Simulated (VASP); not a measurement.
# CaCuCl3 (Pm-3m) in VASP: density of states with PBE

Aim: the density of states of CaCuCl3 with PBE.

Program: VASP 6.6.1. These are calculated values, not measurements. Logs are shortened: lines on timing, memory, paths and dates and some standing lists are left out, and cuts for length are marked.

### 1 The crystal as given

The structure is cubic, space group Pm-3m (No. 221). Conventional cell: a = 4.790 Å, b = 4.790 Å, c = 4.790 Å, α = 90.00°, β = 90.00°, γ = 90.00°. Ca (site symmetry m-3m) has 12 Cl at 3.39 Å as nearest neighbours. Around Cu (site symmetry m-3m) lie 6 Cl at 2.39 Å. Cl (site symmetry 4/mmm) has 2 Cu at 2.39 Å as nearest neighbours.

The cell was built by a generator and needn't be a form met in nature.

### 2 Density of states, PBE

POSCAR

```
CaCuCl3
1.0
    4.7899364200      0.0000000000      0.0000000000
    0.0000000000      4.7899364200      0.0000000000
    0.0000000000      0.0000000000      4.7899364200
Ca Cu Cl
1 1 3
Direct
    0.0000000000      0.0000000000      0.0000000000
    0.5000000000      0.5000000000      0.5000000000
    0.0000000000      0.5000000000      0.5000000000
    0.5000000000      0.0000000000      0.5000000000
    0.5000000000      0.5000000000      0.0000000000
```

INCAR.step1

```
SYSTEM = CaCuCl3
  PREC = Accurate
  ENCUT = 520
  EDIFF = 1E-6
  ISMEAR = -1
  SIGMA = 0.0248
  LREAL = .FALSE.
  LASPH = .TRUE.
  NELM = 60
  ALGO = Normal
  ISIF = 2
  LWAVE = .FALSE.
  LCHARG = .TRUE.
  LMAXMIX = 4
  GGA = PE
  NBANDS = 29
```

KPOINTS.step1

```
Automatic mesh
0
G
  6 6 6
  0 0 0
```

INCAR.step2

```
SYSTEM = CaCuCl3
  PREC = Accurate
  ENCUT = 520
  EDIFF = 1E-6
  ISMEAR = -5
  SIGMA = 0.0248
  LREAL = .FALSE.
  LASPH = .TRUE.
  NELM = 60
  ALGO = Normal
  ISIF = 2
  LWAVE = .FALSE.
  LCHARG = .FALSE.
  LMAXMIX = 4
  GGA = PE
  LORBIT = 11
  NEDOS = 1001
  ICHARG = 11
```

KPOINTS.step2

```
Automatic mesh
0
G
  9 9 9
  0 0 0
```

Potentials or basis: VASP PAW PBE potentials, release 64 (Ca_sv, Cu, Cl).

Command:

```
$ cat potpaw_PBE.64/Ca_sv/POTCAR potpaw_PBE.64/Cu/POTCAR potpaw_PBE.64/Cl/POTCAR > POTCAR
$ cp INCAR.step1 INCAR
$ cp KPOINTS.step1 KPOINTS
$ mpirun -np 1 vasp_std > vasp.out
$ cp INCAR.step2 INCAR
$ cp KPOINTS.step2 KPOINTS
$ mpirun -np 1 vasp_std > vasp.out
```

OUTCAR:

```text
SYSTEM = CaCuCl3
   PREC = Accurate
   ENCUT = 520
   EDIFF = 1E-6
   ISMEAR = -5
   LREAL = .FALSE.
   LASPH = .TRUE.
   NELM = 60
   ISIF = 2
   GGA = PE
   LORBIT = 11
   ICHARG = 11

 ion  position               nearest neighbor table
   1  0.000  0.000  0.000-
   2  0.500  0.500  0.500-   3 2.39   4 2.39   5 2.39   5 2.39   4 2.39   3 2.39
   3  0.000  0.500  0.500-   2 2.39   2 2.39
   4  0.500  0.000  0.500-   2 2.39   2 2.39
   5  0.500  0.500  0.000-   2 2.39   2 2.39

  LATTYP: Found a simple cubic cell.
 ALAT       =     4.7899364200

  Lattice vectors:

 A1 = (   4.7899364200,   0.0000000000,   0.0000000000)
 A2 = (   0.0000000000,   4.7899364200,   0.0000000000)
 A3 = (   0.0000000000,   0.0000000000,   4.7899364200)

Analysis of symmetry for initial positions (statically):
=====================================================================
 Subroutine PRICEL returns:
 Original cell was already a primitive cell.

 Routine SETGRP: Setting up the symmetry group for a
 simple cubic supercell.

 Subroutine GETGRP returns: Found 48 space group operations
 (whereof 48 operations were pure point group operations)
 out of a pool of 48 trial point group operations.

The static configuration has the point symmetry O_h .

Analysis of symmetry for dynamics (positions and initial velocities):
=====================================================================
 Subroutine PRICEL returns:
 Original cell was already a primitive cell.

 Routine SETGRP: Setting up the symmetry group for a
 simple cubic supercell.

 Subroutine GETGRP returns: Found 48 space group operations
 (whereof 48 operations were pure point group operations)
 out of a pool of 48 trial point group operations.

The dynamic configuration has the point symmetry O_h .

 Subroutine INISYM returns: Found 48 space group operations
 (whereof 48 operations are pure point group operations),
 and found     1 'primitive' translations

----------------------------------------------------------------------------------------

                                     Primitive cell

  volume of cell :     109.8979

  direct lattice vectors                    reciprocal lattice vectors
     4.789936420  0.000000000  0.000000000     0.208771038  0.000000000  0.000000000
     0.000000000  4.789936420  0.000000000     0.000000000  0.208771038  0.000000000
     0.000000000  0.000000000  4.789936420     0.000000000  0.000000000  0.208771038

  length of vectors
     4.789936420  4.789936420  4.789936420     0.208771038  0.208771038  0.208771038

  position of ions in fractional coordinates (direct lattice)
     0.000000000  0.000000000  0.000000000
     0.500000000  0.500000000  0.500000000
     0.000000000  0.500000000  0.500000000
     0.500000000  0.000000000  0.500000000
     0.500000000  0.500000000  0.000000000

  ion indices of the primitive-cell ions
   primitive index   ion index
                 1           1
                 2           2
                 3           3
                 4           4
                 5           5

----------------------------------------------------------------------------------------

 KPOINTS: Automatic mesh

Automatic generation of k-mesh.
 Grid dimensions read from file:
 generate k-points for:    9    9    9

 Generating k-lattice:

  Cartesian coordinates                     Fractional coordinates (reciprocal lattice)
     0.023196782  0.000000000  0.000000000     0.111111111  0.000000000  0.000000000
     0.000000000  0.023196782  0.000000000     0.000000000  0.111111111  0.000000000
     0.000000000  0.000000000  0.023196782     0.000000000  0.000000000  0.111111111

  Length of vectors
     0.023196782  0.023196782  0.023196782

  Shift w.r.t. Gamma in fractional coordinates (k-lattice)
     0.000000000  0.000000000  0.000000000

 TETIRR: Found    353 inequivalent tetrahedra from     4374

 Subroutine IBZKPT returns following result:
 ===========================================

 Found     35 irreducible k-points:

 Following reciprocal coordinates:
            Coordinates               Weight
  0.000000  0.000000  0.000000      1.000000
  0.111111  0.000000  0.000000      6.000000
  0.222222  0.000000  0.000000      6.000000
  0.333333  0.000000  0.000000      6.000000
  0.444444  0.000000  0.000000      6.000000
  0.111111  0.111111  0.000000     12.000000
[... 16 lines left out ...]
  0.333333  0.333333  0.111111     24.000000
  0.444444  0.333333  0.111111     48.000000
 [... further k-points ...]
   k-points           NKPTS =     35   k-points in BZ     NKDIM =     35   number of bands    NBANDS=     25
   number of dos      NEDOS =   1001   number of ions     NIONS =      5
   total plane-waves  NPLWV =  46656
   dimension x,y,z NGX =    36 NGY =   36 NGZ =   36
   dimension x,y,z NGXF=    72 NGYF=   72 NGZF=   72
   ions per type =               1   1   3
   NGX,Y,Z   is equivalent  to a cutoff of  12.49, 12.49, 12.49 a.u.
   NGXF,Y,Z  is equivalent  to a cutoff of  24.99, 24.99, 24.99 a.u.
 SYSTEM =  CaCuCl3
   PREC   = accura    normal or accurate (medium, high low for compatibility)
   ISTART =      0    job   : 0-new  1-cont  2-samecut
   ICHARG =     11    charge: 1-file 2-atom 10-const
   ISPIN  =      1    spin polarized calculation?
   LNONCOLLINEAR =      F non collinear calculations
   LSORBIT =      F    spin-orbit coupling
   LASPH  =      T    aspherical Exc in radial PAW
   ENCUT  =  520.0 eV  38.22 Ry    6.18 a.u.   8.91  8.91  8.91*2*pi/ulx,y,z
   NELM   =     60;   NELMIN=  2; NELMDL=  0     # of ELM steps
   EDIFF  = 0.1E-05   stopping-criterion for ELM
   LREAL  =      F    real-space projection
   EDIFFG = 0.1E-04   stopping-criterion for IOM
   NSW    =      0    number of steps for IOM
   IBRION =     -1    ionic relax: 0-MD 1-quasi-New 2-CG
   NFREE  =      0    steps in history (QN), initial steepest desc. (CG)
   ISIF   =      2    stress and relaxation
   ISYM   =      2    0-nonsym 1-usesym 2-fastsym
   POTIM  = 0.5000    time-step for ionic-motion
   TEBEG  =    0.0;   TEEND  =   0.0 temperature during run
   PSTRESS=    0.0 pullay stress
   NELECT =      42.0000    total number of electrons
   NUPDOWN=      -1.0000    fix difference up-down
   EMIN   =  10.00;   EMAX   =-10.00  energy-range for DOS
   EFERMI =   0.00;   METHOD = LEGACY
   ISMEAR =    -5;   SIGMA  =   0.02  broadening in eV -4-tet -1-fermi 0-gaus
   EFERMI_NEDOS =   21; number of points for ismear=-14 and -15
   IALGO  =     38    algorithm
   IMIX   =      4    mixing-type and parameters
     AMIX     =   0.40;   BMIX     =  1.00
     AMIX_MAG =   1.60;   BMIX_MAG =  1.00
  volume/ion in A,a.u.               =      21.98       148.33
  Fermi-wavevector in a.u.,A,eV,Ry     =   1.188032  2.245055 19.203539  1.411420
  Thomas-Fermi vector in A             =   2.324171
   LORBIT       =     11    0 simple, 1 ext, 2 COOP (PROOUT), +10 PAW based schemes
   GGA     = PE    functional components
   LHFCALC =     F    Hartree Fock is set to
   AEXX    =    0.0000 exact exchange contribution
   IVDW    =     0    specifies the selected vdW correction
   LEPSILON=     F    determine dielectric tensor
   LRPA    =     F    only Hartree local field effects (RPA)
 non-spin polarized calculation
 Fermi weights with tetrahedron method with Bloechl corrections
  energy-cutoff  :      520.00
  volume of cell :      109.90
 maximum number of plane-waves:      2983
 NGX is ok and might be reduce to    36

 number of electron      42.0000013 magnetization

 Free energy of the ion-electron system (eV)
  ---------------------------------------------------
  ext. energy  EPLUGINS =         0.00000000
  ---------------------------------------------------
  free energy    TOTEN  =       -17.14535964 eV

  energy without entropy =      -17.14535964  energy(sigma->0) =      -17.14535964

 E-fermi :   5.3759     XC(G=0):  -9.2182

 val. band max:        5.3759676223   @ k =   0.4444   0.4444   0.1111
 cond. band min:       5.3264558947   @ k =   0.1111   0.0000   0.0000
 fundamental gap:     -0.0495117276
 Fermi energy:         5.3759266011

 k-point     1 :       0.0000    0.0000    0.0000
  band No.  band energies     occupation
      1     -39.1650      2.00000
      2     -20.0739      2.00000
      3     -20.0739      2.00000
      4     -20.0739      2.00000
      5     -12.2189      2.00000
      6     -11.0663      2.00000
[... 17 lines left out ...]
     24       5.6105      0.00000
     25       6.2248      0.00000

 k-point     2 :       0.1111    0.0000    0.0000
  band No.  band energies     occupation
      1     -39.1650      2.00000
      2     -20.0749      2.00000
      3     -20.0738      2.00000
      4     -20.0738      2.00000
      5     -12.1885      2.00000
      6     -11.0950      2.00000
[... 17 lines left out ...]
     24       5.7222      0.00000
     25       6.2327      0.00000

 k-point     3 :       0.2222    0.0000    0.0000
  band No.  band energies     occupation
      1     -39.1649      2.00000
      2     -20.0774      2.00000
      3     -20.0736      2.00000
      4     -20.0736      2.00000
      5     -12.1027      2.00000
      6     -11.1769      2.00000
[... 17 lines left out ...]
     24       5.9970      0.00000
     25       6.2889      0.00000

 k-point     4 :       0.3333    0.0000    0.0000
  band No.  band energies     occupation
      1     -39.1649      2.00000
      2     -20.0802      2.00000
      3     -20.0733      2.00000
      4     -20.0733      2.00000
      5     -11.9795      2.00000
      6     -11.2959      2.00000
[... 17 lines left out ...]
     24       6.2962      0.00000
     25       6.6903      0.00000

 k-point     5 :       0.4444    0.0000    0.0000
  band No.  band energies     occupation
      1     -39.1648      2.00000
      2     -20.0821      2.00000
      3     -20.0731      2.00000
      4     -20.0731      2.00000
      5     -11.8657      2.00000
      6     -11.4072      2.00000
[... 17 lines left out ...]
     24       6.4850      0.00000
     25       6.9603      0.00000

 k-point     6 :       0.1111    0.1111    0.0000
  band No.  band energies     occupation
      1     -39.1650      2.00000
      2     -20.0749      2.00000
      3     -20.0746      2.00000
      4     -20.0737      2.00000
      5     -12.1587      2.00000
      6     -11.1067      2.00000
[... 17 lines left out ...]
     24       5.7901      0.00000
     25       6.2997      0.00000
[... 393 lines left out ...]
 k-point    21 :       0.3333    0.2222    0.1111
  band No.  band energies     occupation
      1     -39.1648      2.00000
      2     -20.0795      2.00000
      3     -20.0764      2.00000
      4     -20.0739      2.00000
      5     -11.8541      2.00000
      6     -11.2914      2.00000
[... 17 lines left out ...]
     24       6.4007      0.00000
     25       6.7114      0.00000

 k-point    22 :       0.4444    0.2222    0.1111
  band No.  band energies     occupation
      1     -39.1647      2.00000
      2     -20.0812      2.00000
      3     -20.0761      2.00000
      4     -20.0737      2.00000
      5     -11.7463      2.00000
      6     -11.3895      2.00000
[... 17 lines left out ...]
     24       6.6159      0.00000
     25       6.8155      0.00000

 k-point    23 :       0.3333    0.3333    0.1111
  band No.  band energies     occupation
      1     -39.1647      2.00000
      2     -20.0791      2.00000
      3     -20.0788      2.00000
      4     -20.0736      2.00000
      5     -11.7477      2.00000
      6     -11.3113      2.00000
[... 17 lines left out ...]
     24       6.4993      0.00000
     25       6.7594      0.00000

 k-point    24 :       0.4444    0.3333    0.1111
  band No.  band energies     occupation
      1     -39.1647      2.00000
      2     -20.0806      2.00000
      3     -20.0786      2.00000
      4     -20.0734      2.00000
      5     -11.6427      2.00000
      6     -11.3789      2.00000
[... 17 lines left out ...]
     24       6.5973      0.00000
     25       6.8038      0.00000

 [... further k-points ...]

------------------------ aborting loop because EDIFF is reached ----------------------------------------

  FORCE on cell =-STRESS in cart. coord.  units (eV):
  Direction    XX          YY          ZZ          XY          YZ          ZX
  --------------------------------------------------------------------------------------
  -------------------------------------------------------------------------------------
  Total        1.8554190      1.8554190      1.8554190      0.0000000      0.0000000      0.0000000
  in kB       27.0497548     27.0497548     27.0497548      0.0000000      0.0000000      0.0000000
  external PRESSURE =      27.0497548 kB  Pullay stress =       0.0000000 kB

 VOLUME and BASIS-vectors are now :
 -----------------------------------------------------------------------------
  energy-cutoff  :      520.00
  volume of cell :      109.90
      direct lattice vectors                 reciprocal lattice vectors
     4.789936420  0.000000000  0.000000000     0.208771038  0.000000000  0.000000000
     0.000000000  4.789936420  0.000000000     0.000000000  0.208771038  0.000000000
     0.000000000  0.000000000  4.789936420     0.000000000  0.000000000  0.208771038

 POSITION                                       TOTAL-FORCE (eV/Angst)
 -----------------------------------------------------------------------------------
      0.00000      0.00000      0.00000         0.000000      0.000000      0.000000
      2.39497      2.39497      2.39497         0.000000      0.000000      0.000000
      0.00000      2.39497      2.39497         0.000000      0.000000      0.000000
      2.39497      0.00000      2.39497         0.000000      0.000000      0.000000
      2.39497      2.39497      0.00000         0.000000      0.000000      0.000000
 -----------------------------------------------------------------------------------
    total drift:                                0.000000      0.000000      0.000000

  FREE ENERGIE OF THE ION-ELECTRON SYSTEM (eV)
  ---------------------------------------------------
  free  energy   TOTEN  =       -17.1453596441 eV

  energy  without entropy=      -17.1453596441  energy(sigma->0) =      -17.14535964

 total charge

# of ion       s       p       d       tot
------------------------------------------
    1        2.000   5.821   0.103   7.924
    2        0.284   0.281   9.409   9.974
    3        1.600   3.529   0.000   5.129
    4        1.600   3.529   0.000   5.129
    5        1.600   3.529   0.000   5.129
--------------------------------------------------
tot          7.085  16.689   9.512  33.285
```

Run time: 80 s. Hardware: 1 thread of Intel Xeon Platinum 8375C at 2.90GHz (Ice Lake), shared host; peak memory 0.25 GiB.

Results:

| Item | Value |
| --- | --- |
| Valence electrons inside the program's atomic spheres | Ca 7.92; Cu 9.97; Cl 5.13 |

States per cell in windows of 0.5 eV (zero at the Fermi level; states under -8 eV left out):
```tsv
from (eV)	total	Cu2_d	Ca1_d	Cl3_p	Cl4_p	Cl5_p	Cu2_s
-8.0	0.43	0.00	0.00	0.06	0.06	0.06	0.06
-7.5	1.00	0.02	0.00	0.16	0.16	0.16	0.09
-7.0	1.42	0.04	0.00	0.23	0.23	0.23	0.02
-6.5	3.33	0.13	0.01	0.56	0.56	0.56	0.01
-6.0	2.15	0.17	0.01	0.37	0.37	0.37	0.01
-5.5	2.97	0.31	0.02	0.53	0.53	0.53	0.01
-5.0	2.13	0.09	0.02	0.42	0.42	0.42	0.00
-4.5	3.83	0.13	0.02	0.82	0.82	0.82	0.00
-4.0	1.04	0.00	0.01	0.24	0.24	0.24	0.00
-3.5	0.00	0.00	0.00	0.00	0.00	0.00	0.00
-3.0	0.00	0.00	0.00	0.00	0.00	0.00	0.00
-2.5	0.68	0.60	0.00	0.00	0.00	0.00	0.00
-2.0	6.90	6.14	0.01	0.09	0.09	0.09	0.01
-1.5	1.13	0.91	0.00	0.03	0.03	0.03	0.02
-1.0	0.88	0.66	0.00	0.04	0.04	0.04	0.01
-0.5	0.72	0.51	0.00	0.05	0.05	0.05	0.00
0.0	0.32	0.06	0.08	0.01	0.01	0.01	0.00
0.5	3.44	0.01	2.04	0.02	0.02	0.02	0.01
1.0	4.35	0.01	2.98	0.05	0.05	0.05	0.00
1.5	0.11	0.00	0.08	0.00	0.00	0.00	0.00
2.0	0.00	0.00	0.00	0.00	0.00	0.00	0.00
2.5	0.00	0.00	0.00	0.00	0.00	0.00	0.00
```

Caveat: the run has no spin polarisation; semilocal functionals often make such compounds metallic where correlation or magnetic order opens a gap, which also shifts bond lengths; tetrahedron occupations give inexact forces and stress in metals.
